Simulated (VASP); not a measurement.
VASP input:

### INCAR
```
SYSTEM = LiF
PREC = Accurate
ENCUT = 520
EDIFF = 1E-6
NELM = 100
ALGO = Normal
LREAL = .FALSE.
LASPH = .TRUE.
ISMEAR = 0
SIGMA = 0.05
GGA = PE
LWAVE = .FALSE.
LCHARG = .FALSE.
ISIF = 2
IBRION = 0
NSW = 3
TEBEG = 300
```

**KPOINTS**
```
Automatic mesh
0
Gamma
8 8 8
0 0 0
```

### POSCAR
```
LiF
1
    0.0000000000     2.0553000000     2.0553000000
    2.0553000000     0.0000000000     2.0553000000
    2.0553000000     2.0553000000     0.0000000000
Li F
1 1
Direct
  0.0000000000   0.0000000000   0.0000000000
  0.5000000000   0.5000000000   0.5000000000
```

POTCAR, in this order: Li_sv F (PBE.64 set). Program: vasp_std.

Q: VASP refuses to run this input. What is wrong with it, and how is it fixed?

A: The cause: molecular dynamics (IBRION = 0) was asked for without POTIM. VASP stops with an error: Fatal error! IBRION=0, but no entry for POTIM on file INCAR. MUST be specified! ----> I REFUSE TO CONTINUE WITH THIS SICK JOB ... BYE!!! <---- To mend it, set POTIM to the time step in fs (1 to 2 fs suits most solids). The plain static run on this cell (PBE GGA, plane waves, VASP's PBE PAW potentials (set 64)) converges, and its OSZICAR ends with
```
   1 F= -.96376450E+01 E0= -.96376450E+01  d E =-.111320E-18
```

The compound is LiF in the rock salt structure. The cell was not relaxed at this level.
